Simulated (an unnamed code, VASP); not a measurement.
# MoSeS in two plane-wave programs

Wanted: the spread between two codes on one cell, functional and k mesh. The cell is taken from a series of runs on this material, whose earlier steps may have relaxed, scaled, displaced or heated it; both programs get it as it stands.

Program: the unnamed code. Level of theory: plane waves, with VASP 6.6.1 beside it; LDA and LDA, spin-orbit coupling. Results are calculated unless marked as measured.

## Step 1: The starting structure

The cell holds 3 atoms: 1 Mo, 1 S and 1 Se. Its edges and angles: a = 3.181 Å, b = 3.181 Å, c = 29.600 Å, α = 90.0°, β = 90.0°, γ = 120.0°. It derives from Mo1S1Se1. Vacuum lies along c.

## Step 2: unnamed code: single point, LDA

The unnamed code runs on its PAW soft_1 files.

A single point takes one fixed geometry, so differences don't come from the geometry; what else differs is listed under the comparison.

input.yaml reads:

```yaml
crystal:
  lattice:
    - [3.1812611196, 0.0, 0.0]
    - [-1.5906305598, 2.7550529456, 0.0]
    - [0.0, 0.0, 29.6]
  atoms:
    - { symbol: Mo, position: [0.3333333333, 0.6666666667, 0.502891074] }
    - { symbol: S, position: [0.6666666667, 0.3333333333, 0.5542045158] }
    - { symbol: Se, position: [0.6666666667, 0.3333333333, 0.4457954842] }
  periodic: [true, true, false]
kpoints:
  mp_grid: { grid: [9, 9, 1] }
  band_path:
    path:
      - [0, 0, 0]
      - [0.5, 0, 0]
      - [0.3333333333333, 0.3333333333333, 0]
      - [0, 0, 0]
    npoints: 10
hamiltonian:
  xc: lda
  pseudopotentials: { kind: paw, paw: { folder: soft_1 }, xc_functional: pbe }
scf:
  occupations: { method: fermi_dirac, width: 0.02 }
  n_extra_bands: 5
output:
  eigenvalues: true
  forces: true
  stress: true
  write_density: true
  write_potential: true
  elf: true
  volumetric_format: npy
```

Launch:

```bash
$ dft run input.yaml --threads 2 --pin off --max-ram 92160MiB --backend cuda --events-out ev --progress --plain --runs-dir out --devices 1 --max-vram 13GiB
```

Numbers of over 12 decimals in the logs are rounded to 6 here.

Log:

```text
scf.n_extra_bands = 5 over 18 filled bands (N_el = 36.0): the run solves 23 bands
GPUs: using 1 of 1 available (devices: 1).
Engine: dft, x86_64-unknown-linux-gnu
Pseudopotentials: kind: paw
Pseudopotential: Mo, paw, valence charge 14, recommended cutoff 420 eV (normal), soft_1/Mo.paw
Pseudopotential: S, paw, valence charge 6, recommended cutoff 420 eV (normal), soft_1/S.paw
Pseudopotential: Se, paw, valence charge 16, recommended cutoff 420 eV (normal), soft_1/Se.paw
Functional definition: SPW92
  exchange = slater_x
  correlation = pw_c
device memory: the entry about to start is reckoned to put 1.8 GiB on a device that reports 40.7 GiB free (of which the cap on the GPU budget leaves the run 13.0 GiB)
GPU FFT provider: cuFFT
GPU libraries: cuBLAS 13.8.2, cuFFT 12.4.0, cuSOLVER 12.3.4
Crystal: 3 atoms, lattice volume = 259.430 Å³
Basis set: ecut = 420 eV, 5079 PW (Γ)
Bands: 23, of which v1, the nominal top of the filled ones, is band 18 counted from 1 (17 counted from 0)
Symmetry: 6 space group operations
Space group: P3m1 (ITA 156), of the structure as read, at distance tolerance 6.4e-5 Å
k-points: 12 of 81 (time reversal used)
Non-local potential: Mo, projectors of the file, l = 0: 3, l = 1: 2, l = 2: 2, l = 3: 1
Non-local potential: S, projectors of the file, l = 0: 2, l = 1: 2, l = 2: 1
Non-local potential: Se, projectors of the file, l = 0: 2, l = 1: 2, l = 2: 3, l = 3: 1
PAW form: soft (Blöchl's): semilocal exchange-correlation on the pseudo side does not see the compensation charge
PAW frozen core: Mo, regenerated for the run's functional, and the local potential with it (the file was generated under x = pbe(κ = 0.804, μ = 0.219515), c = pbe(β = 0.066725))
PAW frozen core: S, regenerated for the run's functional, and the local potential with it (the file was generated under x = pbe(κ = 0.804, μ = 0.219515), c = pbe(β = 0.066725))
PAW frozen core: Se, regenerated for the run's functional, and the local potential with it (the file was generated under x = pbe(κ = 0.804, μ = 0.219515), c = pbe(β = 0.066725))
PAW one-centre angular grid: Mo, 590 points (default); XC on 64 Gauss nodes
PAW one-centre angular grid: S, 110 points (default); XC on 64 Gauss nodes
PAW one-centre angular grid: Se, 590 points (default); XC on 64 Gauss nodes
Initial density: superposition of atomic densities (neutral atoms: chi_scale 0, normalization atom)
Initial wavefunctions: pseudopotential atomic-orbital guess
GPU buffer pool allocated for 115200 grid points (all kernels)
GPU transforms: local potential and band sums: pruned to the plane-wave sphere, on 24×24×200
Functional: x = slater, c = lda
SCF iter   1: F=—  HF=-11099.384918 eV  |F-HF|=—  |Δ(HF+E_count)|=         —  Δρ=3.61e-2  dr2=4.91e0  ethr=3.10e-3  ⟨swp⟩=18.6  Hψ=2633  notcnv=0
preconditioner: auto → Resta (q_TF=auto, 1.963 Å⁻¹)  ε∞=2.1  [insulator: Δε(μ)=1.837 eV  Ē_g=9.494 eV  σ=0.020 eV  W_gap=1.00  n_scr=18 (ndim 8)  ℏωp=9.8 eV  f_vac=0.757  D(μ)=0.00/eV (n_scr^D=0)  ε∞_Penn≈2.1  vacuum switching on, ρ_ref=6.5e-3 e/Å³]
SCF iter   2: F=—  HF=-11098.867391 eV  |F-HF|=—  |Δ(HF+E_count)|=   5.18e-1  Δρ=2.59e-2  dr2=5.61e0  ethr=3.10e-3  ⟨swp⟩=4.3  Hψ=830  notcnv=0  defer=12
SCF iter   3: F=—  HF=-11098.192027 eV  |F-HF|=—  |Δ(HF+E_count)|=   6.75e-1  Δρ=1.06e-2  dr2=3.18e-1  ethr=3.10e-3  ⟨swp⟩=5.0  Hψ=757  notcnv=0
SCF iter   4: F=—  HF=-11098.120931 eV  |F-HF|=—  |Δ(HF+E_count)|=   7.11e-2  Δρ=3.26e-3  dr2=4.13e-2  ethr=8.85e-4  ⟨swp⟩=3.2  Hψ=561  notcnv=0  defer=12
SCF iter   5: F=—  HF=-11098.126264 eV  |F-HF|=—  |Δ(HF+E_count)|=   5.33e-3  Δρ=2.29e-3  dr2=1.20e-1  ethr=1.15e-4  ⟨swp⟩=4.2  Hψ=606  notcnv=0  defer=12  recentre
SCF iter   6: F=—  HF=-11098.115958 eV  |F-HF|=—  |Δ(HF+E_count)|=   1.03e-2  Δρ=5.43e-4  dr2=9.06e-4  ethr=1.15e-4  ⟨swp⟩=3.5  Hψ=500  notcnv=0  defer=12
SCF iter   7: F=—  HF=-11098.116162 eV  |F-HF|=—  |Δ(HF+E_count)|=   2.04e-4  Δρ=3.07e-4  dr2=3.28e-4  ethr=2.52e-6  ⟨swp⟩=3.3  Hψ=642  notcnv=0  defer=12
SCF iter   8: F=—  HF=-11098.116110 eV  |F-HF|=—  |Δ(HF+E_count)|=   5.20e-5  Δρ=8.67e-5  dr2=1.28e-5  ethr=9.11e-7  ⟨swp⟩=3.6  Hψ=592  notcnv=0  defer=12
SCF iter   9: F=—  HF=-11098.116164 eV  |F-HF|=—  |Δ(HF+E_count)|=   5.33e-5  Δρ=1.06e-5  dr2=9.99e-7  ethr=3.56e-8  ⟨swp⟩=3.8  Hψ=603  notcnv=0  defer=12
SCF iter  10: F=-11098.116164 eV  HF=-11098.116164 eV  |F-HF|=5.37e-9  |Δ(HF+E_count)|=   6.22e-8  Δρ=2.53e-6  dr2=3.39e-8  ethr=2.78e-10  ⟨swp⟩=25.7  Hψ=3308  notcnv=0
SCF 1 converged in 10 iterations: F = -11098.116164 eV  dr2 = 3.39e-8
  greatest PAW one-centre occupation: 1.000 electrons in one spin orbital (limit 2), on the Se atom at site 2 (counted from 0), in its partial waves of l = 2
device memory: the entry about to start is reckoned to put 2.0 GiB on a device that reports 47.0 GiB free (of which the cap on the GPU budget leaves the run 13.0 GiB)
NSCF: frozen V_eff on 31 k-points, pencils in batches of 32, up to order 104
WARN: The output density's exchange-correlation potential varies sharply where the density is thin. Do not read a vacuum level from v_tot or v_xc, or from such a field of the output density. On a cell that repeats whose density bears no net charge and no dipole along the vacuum's axis use v_es (v_loc + v_h of the components); under efield.dipole_correction with no amplitude use v_es + v_field, which holds any externa [...]
SCF converged after 10 iterations
Free energy (F): -11098.116164 eV
Harris-Foulkes:  -11098.116164 eV  (|F-HF|=5.37e-9)
Internal energy: -11098.116164 eV  (E = F + TS)
E sigma→0 (E₀):  -11098.116164 eV
Fermi energy:    -5.008939 eV
--- Per-component energies (eV) ---
  E_band       = -1106.881929
  E_kinetic    = 642.975707
  E_local      = -82894.500379  (includes V_loc(G=0)·N_el)
  E_nonlocal   = -161.335684
  E_hartree    = 41034.119714
  E_xc         = -349.519169
  E_vxc        = -394.608941  (∫ρ·V_xc dr)
  E_paw        = -5722.575100  (= ΣΔE_a)
  E_vpaw       = -367.624133  (= ΣTr[D̂ρ^β])
  E_aug_tail   = -0.000324  (compensation charges beyond the density's cutoff)
  E_ewald      = 36349.875698
  E_core_change = 2.843373  (= ΣΔE_core)
  E_smearing   = -0.000000  (= −TS)
  E_closure    = 0.000000  (closes the sum)
  Σ components = -11098.116164   (vs F -11098.116164, Δ=0.00e0)
--- Forces (eV/Å), atoms counted from 1 ---
  atom   1  Mo     0.00000000     0.00000000     0.00169653
  atom   2  S      0.00000000    -0.00000000    -0.00155483
  atom   3  Se     0.00000000    -0.00000000    -0.00011300
  max |Σ_I F_I| component: 2.87e-5 eV/Å
--- 2D stress c σ (N/m, compression-positive) ---
        0.001358      -0.000000       0.000000
        0.000000       0.001358       0.000000
        0.000000       0.000000       0.000000
  P = ½ c Tr σ = 0.0014 N/m
--- Band table (eV; the first three rows and the last of 12) ---
  k-point 0: bands = [... 14 lower, -7.9108, -7.0346, -7.0346, -5.9822, -2.8571, -2.8571, -2.4854, -2.4854, ... 1 higher]
  k-point 1: bands = [... 14 lower, -8.2142, -7.2727, -6.9348, -6.0285, -3.2396, -3.0869, -2.7993, -2.5060, ... 1 higher]
  k-point 2: bands = [... 14 lower, -8.1841, -7.3737, -7.1875, -6.4322, -3.8826, -3.2588, -3.0314, -1.9948, ... 1 higher]
  k-point 11: bands = [... 14 lower, -9.3461, -8.8656, -8.0128, -5.8848, -4.1294, -3.0270, -2.3169, -0.8978, ... 1 higher]
```

Wall time 15 s (1 × NVIDIA H100 80GB HBM3 (shared by up to 6 runs) with 2 threads of AMD EPYC 7R13 (Zen 3), shared host); peak memory 0.99 GiB.

## Step 3: VASP: single point, LDA

The same cell, functional (in two slightly different forms), mesh and smearing now go to VASP, with its own data sets.

Lines of VASP's logs that name or quote its potential files are left out.

INCAR reads:

```
SYSTEM = MoSeS
PREC = Accurate
ENCUT = 400
EDIFF = 1E-06
NELM = 120
ISMEAR = -1
SIGMA = 0.02
LREAL = .FALSE.
ALGO = Normal
GGA = PW92
NBANDS = 19
LASPH = .TRUE.
LORBIT = 11
LWAVE = .FALSE.
LCHARG = .FALSE.
ISIF = 2
LDIPOL = .TRUE.
IDIPOL = 3
DIPOL = 0.5 0.5 0.501
LVHAR = .TRUE.
GGA_COMPAT = .FALSE.
EFERMI = MIDGAP
NELMDL = -8
KPAR = 2
```

POSCAR reads:

```
MoSeS
1.0
    3.1812611196      0.0000000000      0.0000000000
   -1.5906305598      2.7550529456      0.0000000000
    0.0000000000      0.0000000000     29.6000000000
Mo S Se
1 1 1
Direct
    0.3333333333      0.6666666667      0.5028910740
    0.6666666666      0.3333333334      0.5542045158
    0.6666666666      0.3333333334      0.4457954842
```

KPOINTS reads:

```
Automatic mesh
0
Gamma
9 9 1
0 0 0
```

PAW data sets: Mo_sv, S and Se (LDA family, release 64).

Launch:

```bash
$ mpirun -np 2 vasp_std
```

Log:

```text
[banner, memory and clock lines left out]
running    2 mpi-ranks, on    1 nodes
 distrk:  each k-point on    1 cores,    2 groups
 distr:  one band on    1 cores,    1 groups

 POSCAR found type information on POSCAR MoS Se
 POSCAR found :  3 types and       3 ions
|                                                                             |
|               ----> ADVICE to this user running VASP <----                  |
|                                                                             |
|     You enforced a specific xc type in the INCAR file but a different       |
|     [... a line on the potential file left out ...]
|     I HOPE YOU KNOW WHAT YOU ARE DOING!                                     |
|                                                                             |

 LDA part: xc-table for (Slater(with rela. corr.)+PW92), standard interpolation
 POSCAR, INCAR and KPOINTS ok, starting setup
 FFT: planning ... GRIDC
 FFT: planning ... GRID_SOFT
 FFT: planning ... GRID
 WAVECAR not read
 entering main loop
       N       E                     dE             d eps       ncg     rms          rms(c)
DAV:   1     0.124265905875E+03    0.12427E+03   -0.11805E+04   648   0.840E+02
DAV:   2    -0.144541212912E+02   -0.13872E+03   -0.13492E+03   626   0.201E+02
DAV:   3    -0.245121575935E+02   -0.10058E+02   -0.10012E+02   604   0.499E+01
DAV:   4    -0.246558447698E+02   -0.14369E+00   -0.14331E+00   595   0.652E+00
DAV:   5    -0.246585975639E+02   -0.27528E-02   -0.27519E-02   585   0.879E-01
DAV:   6    -0.246587046564E+02   -0.10709E-03   -0.10709E-03   599   0.156E-01
DAV:   7    -0.246587087929E+02   -0.41366E-05   -0.41365E-05   593   0.282E-02
DAV:   8    -0.246587090201E+02   -0.22720E-06   -0.22710E-06   583   0.612E-03    0.229E+01
DAV:   9    -0.237399803218E+02    0.91873E+00   -0.80206E+00   519   0.192E+01    0.717E+00
DAV:  10    -0.235926620680E+02    0.14732E+00   -0.42746E+00   527   0.127E+01    0.597E+00
DAV:  11    -0.234128918531E+02    0.17977E+00   -0.10652E+00   515   0.663E+00    0.108E+00
DAV:  12    -0.234078303581E+02    0.50615E-02   -0.48576E-02   545   0.149E+00    0.498E-01
DAV:  13    -0.234061989233E+02    0.16314E-02   -0.89842E-03   547   0.710E-01    0.193E-01
DAV:  14    -0.234062845221E+02   -0.85599E-04   -0.21610E-03   526   0.292E-01    0.848E-02
[...]
DAV:  21    -0.234073128182E+02   -0.36049E-04   -0.11735E-06   466   0.363E-03    0.215E-03
DAV:  22    -0.234073339835E+02   -0.21165E-04   -0.46021E-07   450   0.226E-03    0.859E-04
DAV:  23    -0.234073447586E+02   -0.10775E-04   -0.66354E-07   457   0.206E-03    0.120E-03
DAV:  24    -0.234073499758E+02   -0.52172E-05   -0.93241E-08   390   0.106E-03    0.539E-04
DAV:  25    -0.234073546838E+02   -0.47080E-05   -0.13510E-07   372   0.993E-04    0.638E-04
DAV:  26    -0.234073560084E+02   -0.13246E-05   -0.22674E-08   339   0.472E-04    0.349E-04
DAV:  27    -0.234073570095E+02   -0.10011E-05   -0.14553E-08   319   0.416E-04    0.264E-04
DAV:  28    -0.234073573758E+02   -0.36634E-06   -0.70970E-09   318   0.373E-04
   1 F= -.23407357E+02 E0= -.23407357E+02  d E =-.419565E-20
```

OUTCAR, selected parts (step 3):

```text
ion  position               nearest neighbor table
   1  0.333  0.667  0.503-   2 2.38   2 2.38   2 2.38   3 2.50   3 2.50   3 2.50
   2  0.667  0.333  0.554-   1 2.38   1 2.38   1 2.38
   3  0.667  0.333  0.446-   1 2.50   1 2.50   1 2.50

  LATTYP: Found a hexagonal cell.
 ALAT       =     3.1812611196
 C/A-ratio  =     9.3044861416

 Subroutine GETGRP returns: Found  6 space group operations
 (whereof  6 operations were pure point group operations)

The static configuration has the point symmetry C_3v.

 Found     12 irreducible k-points:

   k-points           NKPTS =     12   k-points in BZ     NKDIM =     12   number of bands    NBANDS=     19

   dimension x,y,z NGX =    24 NGY =   24 NGZ =  196
   dimension x,y,z NGXF=    48 NGYF=   48 NGZF=  392

   ENCUT  =  400.0 eV  29.40 Ry    5.42 a.u.   5.19  5.19 48.27*2*pi/ulx,y,z

   NELECT =      26.0000    total number of electrons

 k-points in reciprocal lattice and weights: Automatic mesh
   0.00000000  0.00000000  0.00000000       0.012
   0.11111111  0.00000000  0.00000000       0.074
   0.22222222 -0.00000000  0.00000000       0.074
   0.33333333 -0.00000000  0.00000000       0.074
   0.44444444 -0.00000000  0.00000000       0.074
   0.11111111  0.11111111  0.00000000       0.074
   0.22222222  0.11111111  0.00000000       0.148
   0.33333333  0.11111111  0.00000000       0.148
   0.44444444  0.11111111  0.00000000       0.074
   0.22222222  0.22222222  0.00000000       0.074
   0.33333333  0.22222222  0.00000000       0.148
   0.33333333  0.33333333  0.00000000       0.025

 dipolmoment           0.000000      0.000000      0.033823 electrons x Angstroem

 average (electrostatic) potential at core
       1 -84.6237       2 -94.8024       3 -67.3316

 E-fermi :  -2.3273

 k-point     1 :       0.0000    0.0000    0.0000
  band No.  band energies     occupation
    ...
      9      -5.6845      2.00000
     10      -5.2263      2.00000
     11      -4.3582      2.00000
     12      -4.3582      2.00000
     13      -3.3086      2.00000
     14      -0.1801      0.00000
     15      -0.1801      0.00000
     16       0.2061      0.00000
     17       0.2061      0.00000
     18       1.7579      0.00000
    ...

 k-point     2 :       0.1111    0.0000    0.0000
  band No.  band energies     occupation
    ...
      9      -5.5942      2.00000
     10      -5.5371      2.00000
     11      -4.5966      2.00000
     12      -4.2508      2.00000
     13      -3.3556      2.00000
     14      -0.5487      0.00000
     15      -0.4069      0.00000
     16      -0.1192      0.00000
     17       0.1825      0.00000
     18       2.0653      0.00000
    ...

 k-point     3 :       0.2222   -0.0000    0.0000
  band No.  band energies     occupation
    ...
      9      -6.4464      2.00000
     10      -5.5075      2.00000
     11      -4.6960      2.00000
     12      -4.4994      2.00000
     13      -3.7599      2.00000
     14      -1.1970      0.00000
     15      -0.5757      0.00000
     16      -0.3461      0.00000
     17       0.6907      0.00000
     18       2.7527      0.00000
    ...

  Total        0.0045770      0.0045770      0.0160322      0.0000000      0.0000000      0.0000000
  in kB        0.0282665      0.0282665      0.0990106      0.0000000      0.0000000      0.0000000
  external PRESSURE =       0.0518479 kB  Pullay stress =       0.0000000 kB

  energy-cutoff  :      400.00
  volume of cell :      259.43
      direct lattice vectors                 reciprocal lattice vectors
     3.181261120  0.000000000  0.000000000     0.314340748  0.181484715  0.000000000
    -1.590630560  2.755052946  0.000000000     0.000000000  0.362969431  0.000000000
     0.000000000  0.000000000 29.600000000     0.000000000  0.000000000  0.033783784

 POSITION                                       TOTAL-FORCE (eV/Angst)
 -----------------------------------------------------------------------------------
     -0.00000      1.83670     14.88558         0.000000      0.000000      0.064853
      1.59063      0.91835     16.40445        -0.000000      0.000000      0.000651
      1.59063      0.91835     13.19555         0.000000      0.000000     -0.065505
 -----------------------------------------------------------------------------------
    total drift:                                0.000000     -0.000000     -0.000918

  FREE ENERGIE OF THE ION-ELECTRON SYSTEM (eV)
  ---------------------------------------------------
  free  energy   TOTEN  =       -23.4073573758 eV

  energy  without entropy=      -23.4073573758  energy(sigma->0) =      -23.40735738

 vacuum level on the upper side and lower side of the slab         3.027         2.328

 total charge
# of ion       s       p       d       tot
------------------------------------------
    1        2.295   6.221   4.027  12.543
    2        1.360   2.342   0.000   3.702
    3        1.484   2.355   0.070   3.910
--------------------------------------------------
tot          5.139  10.918   4.097  20.154

[... 3 further parts left out ...]
```

## Step 4: Comparison

Known differences besides the potentials themselves: the unnamed code cuts the interaction across the vacuum, VASP repeats the sheet with a dipole correction (LDIPOL); the data sets hold 36 valence electrons in the unnamed code (on its PAW soft_1 files) and 26 in VASP; the cutoff is 420 eV in the unnamed code and 400 eV in VASP; VASP's log shows a relativistic correction to its local exchange, the unnamed code's none. Total energies have different zeros and are not compared.

The two programs side by side:

| quantity | unnamed code | VASP | difference |
| --- | --- | --- | --- |
| gap on the k mesh (eV) | 1.755 | 1.759 | -0.004 |

Forces (eV/Å; atoms numbered as in POSCAR):

| atom | unnamed code x, y, z | VASP x, y, z |
| --- | --- | --- |
| Mo1 | 0.000, 0.000, 0.002 | 0.000, 0.000, 0.065 |
| S2 | 0.000, 0.000, -0.002 | 0.000, 0.000, 0.001 |
| Se3 | 0.000, 0.000, 0.000 | 0.000, 0.000, -0.066 |

The forces differ by 30 meV/Å r.m.s., where the r.m.s. force is 0.001 eV/Å in the unnamed code and 0.031 eV/Å in VASP: the atoms lie near their places of rest in the unnamed code, so a percentage would say little (all taken over all components). A gap on the mesh is an upper bound, since the band edges may lie between its points. Where the cell holds vacuum, a pressure given here is an average over it and none of the material.

## Step 5: Further runs

Further runs change the set-up of one program: the unnamed code's method, potentials or start, or VASP's data sets, cutoff or form of LDA. The table gives the unnamed code less VASP for each quantity, since a change that brings one quantity closer may part another.

| run | r.m.s. force difference (meV/Å) | gap on the k mesh (eV) |
| --- | --- | --- |
| as above | 30 | -0.0036 |
| VASP with the data sets Mo, S and Se_sv_GW and a cutoff of 620 eV | 23 | -2.0e-4 |

[end of part 1 of 2]

[Lines on the potential files, build, host, timing and source positions are cut from VASP's logs without a mark.]

[Logs are printed without paths, hosts, clocks, repeated set-up lines and the standing remarks that a program may print on its own settings, such as how far it seeks lower states.]

[Hosts, paths, dates, database ids (printed as entryN), source tags and the programs' standing remarks are cut or masked in the printed files.]

[VASP runs that did not converge can be left out without a line of their own.]
